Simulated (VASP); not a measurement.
HfTeSe:

```
Hf Te Se
1.0
     3.65568    0.00000    0.00000
     0.00000    3.65568    0.00000
     0.00000    0.00000    6.60601
Hf Te Se
1 1 1
Direct
  0.50000 0.50000 0.00000
  0.50000 0.50000 0.50000
  0.00000 0.00000 0.00000
```

The cell was built by a generator and needn't be a form met in nature.

* Program: VASP 6.6.1
* Task: relaxation of cell and atoms
* Functional: PBE
* Potentials or basis: VASP PAW PBE potentials, release 64 (Hf_pv, Te, Se)
* Cutoff: 520 eV
* k mesh: 4 × 4 × 3
* Occupations: gaussian, width 0.15 eV
* Spin: no spin polarisation

At the start: pressure -3.0 GPa; volume 29.43 Å³/atom.

Where does the relaxation end?

Over 6 steps the energy falls by 159.1 meV/atom and the volume is 26.84 Å³/atom (-8.8 %); space group P4/mmm (No. 123, to 0.05 Å).

Step by step:
| step | energy change (eV) | largest force (eV/Å) | pressure (GPa) | volume (Å³) |
| --- | --- | --- | --- | --- |
| 1 | 0.0000 | 0.0000 | -3.00 | 88.28 |
| 2 | -0.3793 | 0.0000 | -0.21 | 81.19 |
| 3 | -0.4254 | 0.0000 | 4.19 | 76.87 |
| 4 | -0.4365 | 0.0000 | 2.69 | 78.18 |
| 5 | -0.4665 | 0.0000 | -0.79 | 81.86 |
| 6 | -0.4772 | 0.0000 | 0.12 | 80.53 |

Final structure:
```cif
data_structure
_symmetry_space_group_name_H-M 'P 1'
_symmetry_Int_Tables_number 1
_cell_length_a 3.7533
_cell_length_b 3.7533
_cell_length_c 5.7169
_cell_angle_alpha 90.000
_cell_angle_beta 90.000
_cell_angle_gamma 90.000
_cell_volume 80.53
loop_
_atom_site_label
_atom_site_type_symbol
_atom_site_fract_x
_atom_site_fract_y
_atom_site_fract_z
_atom_site_occupancy
Hf1 Hf 0.50000 0.50000 0.00000 1
Te1 Te 0.50000 0.50000 0.50000 1
Se1 Se 0.00000 0.00000 0.00000 1
```

The PBE cell relaxation behind this (3 atoms in its input) took 14 s of wall time on 2 MPI ranks of AMD EPYC 9R45 (Zen 5). The command was `mpirun -np 2 vasp_std > vasp.out`. The host was shared with other jobs.
